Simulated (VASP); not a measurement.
Method: optB88-vdW, VASP's PBE PAW potentials (set 64) (plane waves; VASP).

Input for VASP

**INCAR**
```
! general
SYSTEM   = PtAl2
PREC     = Accurate
ENCUT    = 520   ! plane-wave cut-off (eV)
LREAL    = F   ! projection in real space or not
LASPH    = T

! electronic loop
EDIFF    = 1E-7   ! SCF stop (eV)
NELM     = 100   ! most electronic steps
ALGO     = Normal
LMAXMIX  = 6   ! l cut-off of mixed one-centre charges

! smearing
ISMEAR   = 1   ! Methfessel-Paxton
SIGMA    = 0.1   ! width (eV)

! functional
GGA      = BO
LUSE_VDW = T
AGGAC    = 0.0
PARAM1   = 0.1833333333
PARAM2   = 0.22

! ions
ISIF     = 2   ! forces and stress, cell fixed

! output
LWAVE    = F
LCHARG   = F
```

**POSCAR**
```
PtAl2
1
    0.0000000000     3.0001361170     3.0001361170
    3.0001361170     0.0000000000     3.0001361170
    3.0001361170     3.0001361170     0.0000000000
Al Pt
2 1
Direct
  0.2500000000   0.2500000000   0.2500000000
  0.7500000000   0.7500000000   0.7500000000
  0.0000000000   0.0000000000   0.0000000000
```

KPOINTS:
```
kpoints
0
gamma
 9 9 9
```

POTCAR, in this order: Al Pt (PBE.64 set). Program: vasp_std.

The resulting files:

### OSZICAR
```
       N       E                     dE             d eps       ncg     rms          rms(c)
DAV:   1     0.589834589819E+02    0.58983E+02   -0.66512E+03   840   0.112E+03
DAV:   2    -0.927081631474E+01   -0.68254E+02   -0.61223E+02  1008   0.188E+02
DAV:   3    -0.112808664435E+02   -0.20101E+01   -0.19851E+01  1056   0.322E+01
DAV:   4    -0.113017407112E+02   -0.20874E-01   -0.20862E-01   984   0.377E+00
DAV:   5    -0.113020998525E+02   -0.35914E-03   -0.35912E-03  1072   0.531E-01    0.764E+00
DAV:   6    -0.109479298894E+02    0.35417E+00   -0.20259E+00   952   0.140E+01    0.198E+00
DAV:   7    -0.108823773670E+02    0.65553E-01   -0.18175E-01   916   0.424E+00    0.158E+00
DAV:   8    -0.108610146099E+02    0.21363E-01   -0.39805E-02   952   0.214E+00    0.240E-01
DAV:   9    -0.108613689106E+02   -0.35430E-03   -0.16483E-03  1020   0.385E-01    0.168E-01
DAV:  10    -0.108615673502E+02   -0.19844E-03   -0.41369E-04   936   0.185E-01    0.177E-02
DAV:  11    -0.108615643701E+02    0.29800E-05   -0.19683E-05  1044   0.476E-02    0.914E-03
DAV:  12    -0.108615651055E+02   -0.73539E-06   -0.26530E-06   932   0.139E-02    0.266E-03
DAV:  13    -0.108615649733E+02    0.13227E-06   -0.78584E-07  1016   0.872E-03    0.885E-04
DAV:  14    -0.108615649926E+02   -0.19377E-07   -0.20178E-08   576   0.158E-03
   1 F= -.10861565E+02 E0= -.10862086E+02  d E =0.156428E-02
```

### OUTCAR
```
------------------------ aborting loop because EDIFF is reached ----------------------------------------
  FORCE on cell =-STRESS in cart. coord.  units (eV):
  Direction    XX          YY          ZZ          XY          YZ          ZX
  --------------------------------------------------------------------------------------
  Total       -1.2465041     -1.2465041     -1.2465041      0.0000000      0.0000000      0.0000000
  in kB      -36.9786805    -36.9786805    -36.9786805      0.0000000      0.0000000      0.0000000
  external PRESSURE =     -36.9786805 kB  Pullay stress =       0.0000000 kB
  volume of cell :       54.01
      direct lattice vectors                 reciprocal lattice vectors
     0.000000000  3.000136117  3.000136117    -0.166659105  0.166659105  0.166659105
     3.000136117  0.000000000  3.000136117     0.166659105 -0.166659105  0.166659105
     3.000136117  3.000136117  0.000000000     0.166659105  0.166659105 -0.166659105
 POSITION                                       TOTAL-FORCE (eV/Angst)
 -----------------------------------------------------------------------------------
      1.50007      1.50007      1.50007        -0.000000     -0.000000     -0.000000
      4.50020      4.50020      4.50020         0.000000      0.000000      0.000000
      0.00000      0.00000      0.00000         0.000000      0.000000      0.000000
 -----------------------------------------------------------------------------------
    total drift:                                0.000000     -0.000000      0.000000
  FREE ENERGIE OF THE ION-ELECTRON SYSTEM (eV)
  ---------------------------------------------------
  free  energy   TOTEN  =       -10.8615649926 eV

  energy  without entropy=      -10.8631292735  energy(sigma->0) =      -10.86208642
```
(Selected blocks of OUTCAR.)

The compound is PtAl2 in the fluorite structure. This cell is one point of a volume scan, at 1.03 of the reference volume.
